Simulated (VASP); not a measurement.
Data:

```
CELL_PARAMETERS angstrom
      0.00000     2.75802     2.75802
      2.75802     0.00000     2.75802
      2.75802     2.75802     0.00000
ATOMIC_POSITIONS crystal
  Ca 0.99694 0.01257 0.99276
  F  0.75722 0.74447 0.74704
  F  0.24585 0.24296 0.26020
```

All values below come from PBE GGA, VASP's PBE PAW potentials (set 64) (plane waves; VASP). Settings: 400 eV cut-off, 5×5×5 Γ-centred mesh shifted by (0.5, 0.5, 0.5), Gaussian smearing of 0.050 eV, potentials Ca_sv F.

At this cut-off the stress carries a Pulay error, which pulls relaxed volumes low.

Question: Which forces act on the atoms, in eV/Å?

Answer: 
```csv
atom,Fx,Fy,Fz
Ca1,-0.072,0.175,-0.168
F2,0.162,-0.074,-0.030
F3,-0.090,-0.100,0.198
```

Question: Give the stress tensor in GPa (positive for a compressed cell).

Answer: 
```
-8.02   0.23   0.02
 0.23  -8.06  -0.38
 0.02  -0.38  -8.03
```
The pressure is its mean diagonal, -8.04 GPa.

The structure comes from a computed database's CaF2 entry; how it stands against other phases isn't given here. The cell was not relaxed at this level, atoms are displaced from their ideal sites.
